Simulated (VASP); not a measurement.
Calculation: PBE GGA, VASP's PBE PAW potentials (set 64) (plane waves; VASP).

A VASP calculation is set up with these files.

**INCAR**
```
! general
SYSTEM = C108NSi107
PREC   = Normal
ENCUT  = 400
LREAL  = Auto
LASPH  = T
ISYM   = 0
NELECT = 864.0

! electronic loop
EDIFF  = 1E-5
NELM   = 100
NELMIN = 4
ALGO   = Fast

! smearing
ISMEAR = 0
SIGMA  = 0.05

! functional
GGA    = PE

! ions
IBRION = 2
NSW    = 50
ISIF   = 2
EDIFFG = -0.03

! output
LWAVE  = F
LCHARG = F
```

File KPOINTS:
```
Regular mesh
0
Gamma
1 1 1
0 0 0
```

**POSCAR**
```
C108NSi107
1
   13.1374971534    -0.0000000000    -0.0000000000
   -0.0000000000    13.1374971534     0.0000000000
    0.0000000000     0.0000000000    13.1374971534
Si C N
107 108 1
Direct
  0.6666670000   0.0000000000   0.0000000000
  0.8333330000   0.1666670000   0.0000000000
  0.8333330000   0.0000000000   0.1666670000
  0.3333330000   0.0000000000   0.0000000000
  0.5000000000   0.1666670000   0.0000000000
  0.6666670000   0.3333330000   0.0000000000
  0.8333330000   0.5000000000   0.0000000000
  0.5000000000   0.0000000000   0.1666670000
  0.6666670000   0.1666670000   0.1666670000
  0.8333330000   0.3333330000   0.1666670000
  0.6666670000   0.0000000000   0.3333330000
  0.8333330000   0.1666670000   0.3333330000
  0.8333330000   0.0000000000   0.5000000000
  0.0000000000   0.0000000000   0.0000000000
  0.1666670000   0.1666670000   0.0000000000
  0.3333330000   0.3333330000   0.0000000000
  0.5000000000   0.5000000000   0.0000000000
  0.6666670000   0.6666670000   0.0000000000
  0.8333330000   0.8333330000   0.0000000000
  0.1666670000   0.0000000000   0.1666670000
  0.3333330000   0.1666670000   0.1666670000
  0.4962990000   0.3336640000   0.1631030000
  0.6662180000   0.4982600000   0.1701050000
  0.8333330000   0.6666670000   0.1666670000
  0.3333330000   0.0000000000   0.3333330000
  0.5000000000   0.1666670000   0.3333330000
  0.6688590000   0.3347720000   0.3321100000
  0.8333330000   0.5000000000   0.3333330000
  0.5000000000   0.0000000000   0.5000000000
  0.6666670000   0.1666670000   0.5000000000
  0.8333330000   0.3333330000   0.5000000000
  0.6666670000   0.0000000000   0.6666670000
  0.8333330000   0.1666670000   0.6666670000
  0.8333330000   0.0000000000   0.8333330000
  0.0000000000   0.3333330000   0.0000000000
  0.1666670000   0.5000000000   0.0000000000
  0.3333330000   0.6666670000   0.0000000000
  0.5000000000   0.8333330000   0.0000000000
  0.0000000000   0.1666670000   0.1666670000
  0.1666670000   0.3333330000   0.1666670000
  0.3325980000   0.5005150000   0.1677070000
  0.5037170000   0.6636430000   0.1660750000
  0.6666670000   0.8333330000   0.1666670000
  0.0000000000   0.0000000000   0.3333330000
  0.1666670000   0.1666670000   0.3333330000
  0.3300330000   0.3322270000   0.3347560000
  0.6677280000   0.6661170000   0.3333780000
  0.8333330000   0.8333330000   0.3333330000
  0.1666670000   0.0000000000   0.5000000000
  0.3333330000   0.1666670000   0.5000000000
  0.4992380000   0.3338780000   0.4970910000
  0.6682510000   0.5001140000   0.4963850000
  0.8333330000   0.6666670000   0.5000000000
  0.3333330000   0.0000000000   0.6666670000
  0.5000000000   0.1666670000   0.6666670000
  0.6666670000   0.3333330000   0.6666670000
  0.8333330000   0.5000000000   0.6666670000
  0.5000000000   0.0000000000   0.8333330000
  0.6666670000   0.1666670000   0.8333330000
  0.8333330000   0.3333330000   0.8333330000
  0.0000000000   0.6666670000   0.0000000000
  0.1666670000   0.8333330000   0.0000000000
  0.0000000000   0.5000000000   0.1666670000
  0.1666670000   0.6666670000   0.1666670000
  0.3333330000   0.8333330000   0.1666670000
  0.0000000000   0.3333330000   0.3333330000
  0.1666670000   0.5000000000   0.3333330000
  0.3344920000   0.6692210000   0.3338800000
  0.5000000000   0.8333330000   0.3333330000
  0.0000000000   0.1666670000   0.5000000000
  0.1666670000   0.3333330000   0.5000000000
  0.3368790000   0.5025630000   0.4979540000
  0.4982180000   0.6677510000   0.5015840000
  0.6666670000   0.8333330000   0.5000000000
  0.0000000000   0.0000000000   0.6666670000
  0.1666670000   0.1666670000   0.6666670000
  0.3333330000   0.3333330000   0.6666670000
  0.5000000000   0.5000000000   0.6666670000
  0.6666670000   0.6666670000   0.6666670000
  0.8333330000   0.8333330000   0.6666670000
  0.1666670000   0.0000000000   0.8333330000
  0.3333330000   0.1666670000   0.8333330000
  0.5000000000   0.3333330000   0.8333330000
  0.6666670000   0.5000000000   0.8333330000
  0.8333330000   0.6666670000   0.8333330000
  0.0000000000   0.8333330000   0.1666670000
  0.0000000000   0.6666670000   0.3333330000
  0.1666670000   0.8333330000   0.3333330000
  0.0000000000   0.5000000000   0.5000000000
  0.1666670000   0.6666670000   0.5000000000
  0.3333330000   0.8333330000   0.5000000000
  0.0000000000   0.3333330000   0.6666670000
  0.1666670000   0.5000000000   0.6666670000
  0.3333330000   0.6666670000   0.6666670000
  0.5000000000   0.8333330000   0.6666670000
  0.0000000000   0.1666670000   0.8333330000
  0.1666670000   0.3333330000   0.8333330000
  0.3333330000   0.5000000000   0.8333330000
  0.5000000000   0.6666670000   0.8333330000
  0.6666670000   0.8333330000   0.8333330000
  0.0000000000   0.8333330000   0.5000000000
  0.0000000000   0.6666670000   0.6666670000
  0.1666670000   0.8333330000   0.6666670000
  0.0000000000   0.5000000000   0.8333330000
  0.1666670000   0.6666670000   0.8333330000
  0.3333330000   0.8333330000   0.8333330000
  0.0000000000   0.8333330000   0.8333330000
  0.7500000000   0.0833330000   0.0833330000
  0.9166670000   0.2500000000   0.0833330000
  0.9166670000   0.0833330000   0.2500000000
  0.4166670000   0.0833330000   0.0833330000
  0.5833330000   0.2500000000   0.0833330000
  0.7500000000   0.4166670000   0.0833330000
  0.9166670000   0.5833330000   0.0833330000
  0.5833330000   0.0833330000   0.2500000000
  0.7500000000   0.2500000000   0.2500000000
  0.9166670000   0.4166670000   0.2500000000
  0.7500000000   0.0833330000   0.4166670000
  0.9166670000   0.2500000000   0.4166670000
  0.9166670000   0.0833330000   0.5833330000
  0.0833330000   0.0833330000   0.0833330000
  0.2500000000   0.2500000000   0.0833330000
  0.4166670000   0.4166670000   0.0833330000
  0.5833330000   0.5833330000   0.0833330000
  0.7500000000   0.7500000000   0.0833330000
  0.9166670000   0.9166670000   0.0833330000
  0.2500000000   0.0833330000   0.2500000000
  0.4166670000   0.2500000000   0.2500000000
  0.5845370000   0.4169340000   0.2512730000
  0.7500000000   0.5833330000   0.2500000000
  0.9166670000   0.7500000000   0.2500000000
  0.4166670000   0.0833330000   0.4166670000
  0.5833330000   0.2500000000   0.4166670000
  0.7500000000   0.4166670000   0.4166670000
  0.9166670000   0.5833330000   0.4166670000
  0.5833330000   0.0833330000   0.5833330000
  0.7500000000   0.2500000000   0.5833330000
  0.9166670000   0.4166670000   0.5833330000
  0.7500000000   0.0833330000   0.7500000000
  0.9166670000   0.2500000000   0.7500000000
  0.9166670000   0.0833330000   0.9166670000
  0.0833330000   0.4166670000   0.0833330000
  0.2500000000   0.5833330000   0.0833330000
  0.4166670000   0.7500000000   0.0833330000
  0.5833330000   0.9166670000   0.0833330000
  0.0833330000   0.2500000000   0.2500000000
  0.2500000000   0.4166670000   0.2500000000
  0.4138600000   0.5801430000   0.2473740000
  0.5833330000   0.7500000000   0.2500000000
  0.7500000000   0.9166670000   0.2500000000
  0.0833330000   0.0833330000   0.4166670000
  0.2500000000   0.2500000000   0.4166670000
  0.4147180000   0.4156270000   0.4172580000
  0.5858870000   0.5827700000   0.4142980000
  0.7500000000   0.7500000000   0.4166670000
  0.9166670000   0.9166670000   0.4166670000
  0.2500000000   0.0833330000   0.5833330000
  0.4166670000   0.2500000000   0.5833330000
  0.5833330000   0.4166670000   0.5833330000
  0.7500000000   0.5833330000   0.5833330000
  0.9166670000   0.7500000000   0.5833330000
  0.4166670000   0.0833330000   0.7500000000
  0.5833330000   0.2500000000   0.7500000000
  0.7500000000   0.4166670000   0.7500000000
  0.9166670000   0.5833330000   0.7500000000
  0.5833330000   0.0833330000   0.9166670000
  0.7500000000   0.2500000000   0.9166670000
  0.9166670000   0.4166670000   0.9166670000
  0.0833330000   0.7500000000   0.0833330000
  0.2500000000   0.9166670000   0.0833330000
  0.0833330000   0.5833330000   0.2500000000
  0.2500000000   0.7500000000   0.2500000000
  0.4166670000   0.9166670000   0.2500000000
  0.0833330000   0.4166670000   0.4166670000
  0.2500000000   0.5833330000   0.4166670000
  0.4166670000   0.7500000000   0.4166670000
  0.5833330000   0.9166670000   0.4166670000
  0.0833330000   0.2500000000   0.5833330000
  0.2500000000   0.4166670000   0.5833330000
  0.4166670000   0.5833330000   0.5833330000
  0.5833330000   0.7500000000   0.5833330000
  0.7500000000   0.9166670000   0.5833330000
  0.0833330000   0.0833330000   0.7500000000
  0.2500000000   0.2500000000   0.7500000000
  0.4166670000   0.4166670000   0.7500000000
  0.5833330000   0.5833330000   0.7500000000
  0.7500000000   0.7500000000   0.7500000000
  0.9166670000   0.9166670000   0.7500000000
  0.2500000000   0.0833330000   0.9166670000
  0.4166670000   0.2500000000   0.9166670000
  0.5833330000   0.4166670000   0.9166670000
  0.7500000000   0.5833330000   0.9166670000
  0.9166670000   0.7500000000   0.9166670000
  0.0833330000   0.9166670000   0.2500000000
  0.0833330000   0.7500000000   0.4166670000
  0.2500000000   0.9166670000   0.4166670000
  0.0833330000   0.5833330000   0.5833330000
  0.2500000000   0.7500000000   0.5833330000
  0.4166670000   0.9166670000   0.5833330000
  0.0833330000   0.4166670000   0.7500000000
  0.2500000000   0.5833330000   0.7500000000
  0.4166670000   0.7500000000   0.7500000000
  0.5833330000   0.9166670000   0.7500000000
  0.0833330000   0.2500000000   0.9166670000
  0.2500000000   0.4166670000   0.9166670000
  0.4166670000   0.5833330000   0.9166670000
  0.5833330000   0.7500000000   0.9166670000
  0.7500000000   0.9166670000   0.9166670000
  0.0833330000   0.9166670000   0.5833330000
  0.0833330000   0.7500000000   0.7500000000
  0.2500000000   0.9166670000   0.7500000000
  0.0833330000   0.5833330000   0.9166670000
  0.2500000000   0.7500000000   0.9166670000
  0.4166670000   0.9166670000   0.9166670000
  0.0833330000   0.9166670000   0.9166670000
  0.4993080000   0.5028810000   0.3360850000
```

POTCAR, in this order: Si C N (PBE.64 set). Program: vasp_gam.

Q: What will the output report for the number of irreducible k-points (NKPTS), largest plane-wave count, FFT grid (NGX, NGY, NGZ)?

A: 
The number of irreducible k-points (NKPTS) is 1. The largest plane-wave count comes out as 20578 and the FFT grid (NGX, NGY, NGZ) comes out as 64 × 64 × 64.

The cell is a supercell with a defect, built from SiC (zinc blende): N_Si, charge +1. The run is not spin-polarised, so no state with unpaired spins was tried.
